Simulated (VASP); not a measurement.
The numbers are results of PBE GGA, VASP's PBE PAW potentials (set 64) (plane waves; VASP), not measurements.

A VASP calculation is set up with these files.

KPOINTS:
```
Automatic mesh
0
Gamma
10 10 10
0 0 0
```

### INCAR
```
SYSTEM=Bi
PREC=Accurate; ENCUT=480; LREAL=.FALSE.
LASPH=.TRUE.
EDIFF=1E-7; NELM=100; ALGO=Normal
LMAXMIX=4
ISMEAR=1; SIGMA=0.1
GGA=PE
ISIF=2
LWAVE=.FALSE.; LCHARG=.FALSE.
```

### POSCAR
```
Bi
4.2319650
  1.0000000218  -0.5418902128   0.0025678392
  1.0000000218   0.5418902128   0.0025678392
  0.7040677012   0.0000000000   0.8932750467
Bi
2
direct
  0.2317735945   0.2317735945   0.2407330203
  0.7658936080   0.7658936080   0.7658936080
```

POTCAR, in this order: Bi_d (PBE.64 set). Program: vasp_std.

What VASP printed:

### OSZICAR
```
       N       E                     dE             d eps       ncg     rms          rms(c)
DAV:   1     0.287739361592E+03    0.28774E+03   -0.15981E+04 10724   0.178E+03
DAV:   2     0.155114683887E+02   -0.27223E+03   -0.26823E+03 10764   0.442E+02
DAV:   3    -0.696829740870E+01   -0.22480E+02   -0.22082E+02 12487   0.152E+02
DAV:   4    -0.773728397871E+01   -0.76899E+00   -0.76637E+00 11771   0.309E+01
DAV:   5    -0.777683832533E+01   -0.39554E-01   -0.39553E-01 14173   0.628E+00    0.102E+00
DAV:   6    -0.777562509766E+01    0.12132E-02   -0.19889E-02 13315   0.155E+00    0.623E-01
DAV:   7    -0.777626108721E+01   -0.63599E-03   -0.13972E-02 11846   0.148E+00    0.111E-01
DAV:   8    -0.777644171834E+01   -0.18063E-03   -0.19611E-03 11594   0.563E-01    0.207E-02
DAV:   9    -0.777645734243E+01   -0.15624E-04   -0.82363E-05 15207   0.919E-02    0.122E-02
DAV:  10    -0.777645658284E+01    0.75959E-06   -0.99402E-06 12940   0.212E-02    0.217E-03
DAV:  11    -0.777645702914E+01   -0.44630E-06   -0.70277E-07  9869   0.932E-03    0.107E-03
DAV:  12    -0.777645702983E+01   -0.69758E-09   -0.28907E-07  8691   0.385E-03
   1 F= -.77764570E+01 E0= -.77765068E+01  d E =0.149295E-03
```

### OUTCAR
```
------------------------ aborting loop because EDIFF is reached ----------------------------------------
  FORCE on cell =-STRESS in cart. coord.  units (eV):
  Direction    XX          YY          ZZ          XY          YZ          ZX
  --------------------------------------------------------------------------------------
  Total        0.1077943     -0.0538796      0.0021091      0.0000000      0.0000000     -0.1244462
  in kB        2.3584867     -1.1788586      0.0461461      0.0000000      0.0000000     -2.7228221
  external PRESSURE =       0.4085914 kB  Pullay stress =       0.0000000 kB
  volume of cell :       73.23
      direct lattice vectors                 reciprocal lattice vectors
     4.231965092 -2.293260415  0.010867006     0.118388033 -0.218030188 -0.093311898
     4.231965092  2.293260415  0.010867006     0.118388033  0.218030188 -0.093311898
     2.979589869  0.000000000  3.780308733    -0.000680645  0.000000000  0.265065134
 POSITION                                       TOTAL-FORCE (eV/Angst)
 -----------------------------------------------------------------------------------
      2.67900      0.00000      0.91508        -0.011591      0.000000     -0.050584
      8.76452      0.00000      2.91196         0.011591      0.000000      0.050584
 -----------------------------------------------------------------------------------
    total drift:                               -0.000010     -0.000000     -0.000014
  FREE ENERGIE OF THE ION-ELECTRON SYSTEM (eV)
  ---------------------------------------------------
  free  energy   TOTEN  =        -7.7764570298 eV

  energy  without entropy=       -7.7766063251  energy(sigma->0) =       -7.77650679
```
(Selected blocks of OUTCAR.)

**OUTCAR**
```
 val. band max:        5.8172771594   @ k =   0.1000   0.1000   0.4000

 cond. band min:       5.8723050287   @ k =  -0.4000   0.5000   0.4000


 Fermi energy:         5.8459877323

 k-point     1 :       0.0000    0.0000    0.0000
  band No.  band energies     occupation
      1     -16.9786      2.00000
      2     -16.9718      2.00000
      3     -16.8416      2.00000
      4     -16.8413      2.00000
      5     -16.8295      2.00000
      6     -16.6812      2.00000
      7     -16.6717      2.00000
      8     -16.6701      2.00000
      9     -16.5630      2.00000
     10     -16.5561      2.00000
     11      -6.9466      2.00000
     12      -1.7312      2.00000
     13       4.4283      2.00000
     14       4.7468      2.00000
     15       4.7916      2.00000
     16       8.3621      0.00000
     17       8.7280      0.00000
     18       8.8103      0.00000
     19      11.4818      0.00000

 k-point     2 :       0.1000   -0.0000    0.0000
  band No.  band energies     occupation
      1     -16.9718      2.00000
      2     -16.9639      2.00000
      3     -16.8388      2.00000
      4     -16.8367      2.00000
      5     -16.8252      2.00000
      6     -16.6852      2.00000
      7     -16.6754      2.00000
      8     -16.6729      2.00000
      9     -16.5716      2.00000
     10     -16.5633      2.00000
     11      -6.8575      2.00000
     12      -1.9239      2.00000
     13       4.4793      2.00000
     14       4.7332      2.00000
     15       4.7750      2.00000
     16       8.1861      0.00000
     17       8.3299      0.00000
     18       8.5689      0.00000
     19      11.1447      0.00000

 k-point     3 :      -0.0000   -0.0000    0.1000
  band No.  band energies     occupation
      1     -16.9703      2.00000
      2     -16.9653      2.00000
      3     -16.8385      2.00000
      4     -16.8363      2.00000
      5     -16.8256      2.00000
      6     -16.6845      2.00000
      7     -16.6749      2.00000
...
```

Unless said otherwise, spin-orbit coupling is left out, though it shifts the bands of the heavy elements here.

The compound is Bi in the a7 structure. This cell was strained or had an atom moved on purpose.
